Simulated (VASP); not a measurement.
Consider the following.

```
GdN
1.0
    0.00000     2.49000     2.39040
    2.39040     0.00000     2.39040
    2.39040     2.49000     0.00000
Gd N
1 1
Cartesian
  0.00000   0.00000   0.00000
  2.39040   2.49000   2.39040
```

The numbers are results of PBE GGA, VASP's PBE PAW potentials (set 64) (plane waves; VASP 6.6.1), not measurements. Run with 600 eV cut-off, 12×12×12 Γ-centred mesh, first-order Methfessel-Paxton smearing of 0.10 eV, potentials Gd_3 N.

The 4f electrons are frozen in the core of the lanthanide potential, so 4f levels, which can set the real gap, and their magnetism are missing.

Question: Estimate the energy per atom (σ→0), pressure, band gap (on the k-mesh) with the smallest direct gap where there is one.

Answer: 
```json
{
  "band gap (on the k-mesh)": "none (metal, semimetal or under 0.01 eV)",
  "energy per atom (σ→0)": "-8.012 eV/atom",
  "pressure": "15.84 GPa"
}
```

The absolute energy has meaning only against runs of the same code, potentials and settings.

The compound is GdN in the rock salt structure. This cell was strained or had an atom moved on purpose.
